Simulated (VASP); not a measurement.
Calculation: LDA (Ceperley-Alder, Perdew-Zunger), VASP's LDA PAW potentials (set 64) (plane waves; VASP).

VASP input:

File POSCAR:
```
FeTe2
1
    5.2440500000     0.0000000000     0.0000000000
    0.0000000000     6.2427700000     0.0000000000
    0.0000000000     0.0000000000     3.8744600000
Fe Te
2 4
Direct
  0.0000000000   0.0000000000   0.0000000000
  0.5000000000   0.5000000000   0.5000000000
  0.2243300000   0.3627900000   0.0000000000
  0.7756700000   0.6372100000   0.0000000000
  0.7243300000   0.1372100000   0.5000000000
  0.2756700000   0.8627900000   0.5000000000
```

**INCAR**
```
LMAXMIX=4
PREC=Accurate
ISIF=2   # forces and stress, cell fixed
LWAVE=F
EDIFF=1E-6   # SCF stop (eV)
ISMEAR=-1   # Fermi-Dirac
NELM=100   # most electronic steps
LASPH=T   # aspherical one-centre terms
LREAL=F
LCHARG=F
SIGMA=0.1
SYSTEM=FeTe2
ALGO=Normal   # blocked Davidson
ENCUT=300   # plane-wave cut-off (eV)
```

File KPOINTS:
```
Automatic mesh
0
Gamma
3 3 4
0 0 0
```

POTCAR, in this order: Fe Te (LDA.64 set). Program: vasp_std.

Output of the run:

**OSZICAR**
```
       N       E                     dE             d eps       ncg     rms          rms(c)
DAV:   1     0.221995242080E+03    0.22200E+03   -0.11427E+04   576   0.985E+02
DAV:   2    -0.136411179965E+02   -0.23564E+03   -0.23116E+03   576   0.292E+02
DAV:   3    -0.365690990406E+02   -0.22928E+02   -0.22500E+02   824   0.914E+01
DAV:   4    -0.373671137354E+02   -0.79801E+00   -0.79428E+00   752   0.191E+01
DAV:   5    -0.374008995148E+02   -0.33786E-01   -0.33769E-01   840   0.359E+00    0.169E+01
DAV:   6    -0.429390815625E+02   -0.55382E+01   -0.60613E+01   888   0.929E+01    0.267E+01
DAV:   7    -0.355759090867E+02    0.73632E+01   -0.38966E+01   872   0.926E+01    0.867E+00
DAV:   8    -0.356575916286E+02   -0.81683E-01   -0.31328E+00   640   0.857E+00    0.476E+00
DAV:   9    -0.355225774785E+02    0.13501E+00   -0.53610E-01   816   0.932E+00    0.275E+00
DAV:  10    -0.355198703448E+02    0.27071E-02   -0.26685E-02   792   0.115E+00    0.101E+00
DAV:  11    -0.355165114938E+02    0.33589E-02   -0.17194E-02   920   0.143E+00    0.354E-01
DAV:  12    -0.355165593718E+02   -0.47878E-04   -0.54100E-04   712   0.151E-01    0.106E-01
DAV:  13    -0.355165609973E+02   -0.16256E-05   -0.20454E-05   800   0.319E-02    0.646E-02
DAV:  14    -0.355165578785E+02    0.31189E-05   -0.17125E-05   912   0.451E-02    0.719E-03
DAV:  15    -0.355165577879E+02    0.90533E-07   -0.10063E-06   424   0.130E-02
   1 F= -.35516558E+02 E0= -.35490820E+02  d E =-.514760E-01
```

File OUTCAR:
```
------------------------ aborting loop because EDIFF is reached ----------------------------------------
  FORCE on cell =-STRESS in cart. coord.  units (eV):
  Direction    XX          YY          ZZ          XY          YZ          ZX
  --------------------------------------------------------------------------------------
  Total       -4.3627074     -4.9225135     -5.1355835      0.0000000      0.0000000      0.0000000
  in kB      -55.1075781    -62.1787742    -64.8701696      0.0000000      0.0000000      0.0000000
  external PRESSURE =     -60.7188406 kB  Pullay stress =       0.0000000 kB
  volume of cell :      126.84
      direct lattice vectors                 reciprocal lattice vectors
     5.244050000  0.000000000  0.000000000     0.190692308  0.000000000  0.000000000
     0.000000000  6.242770000  0.000000000     0.000000000  0.160185302  0.000000000
     0.000000000  0.000000000  3.874460000     0.000000000  0.000000000  0.258100484
 POSITION                                       TOTAL-FORCE (eV/Angst)
 -----------------------------------------------------------------------------------
      0.00000      0.00000      0.00000         0.000000      0.000000      0.000000
      2.62202      3.12139      1.93723         0.000000      0.000000      0.000000
      1.17640      2.26481      0.00000         0.262759     -0.140394      0.000000
      4.06765      3.97796      0.00000        -0.262759      0.140394     -0.000000
      3.79842      0.85657      1.93723         0.262759      0.140394      0.000000
      1.44563      5.38620      1.93723        -0.262759     -0.140394     -0.000000
 -----------------------------------------------------------------------------------
    total drift:                               -0.000000      0.000000      0.000000
  FREE ENERGIE OF THE ION-ELECTRON SYSTEM (eV)
  ---------------------------------------------------
  free  energy   TOTEN  =       -35.5165577879 eV

  energy  without entropy=      -35.4650817524  energy(sigma->0) =      -35.49081977
```
(Selected blocks of OUTCAR.)

At this cut-off the stress carries a Pulay error, which pulls relaxed volumes low.

The structure comes from a computed database's FeTe2 entry (Pnnm); how it stands against other phases isn't given here. The cell was not relaxed at this level. The k-mesh is coarse (spacing up to 0.41 per Å, 2π included), so the numbers may not be converged in it. The run is one of a series of settings (GGA removed, POTCAR Fe Te (LDA.64 set) against the base run), some of them coarse on purpose. The run is not spin-polarised, so no magnetic state was tried.
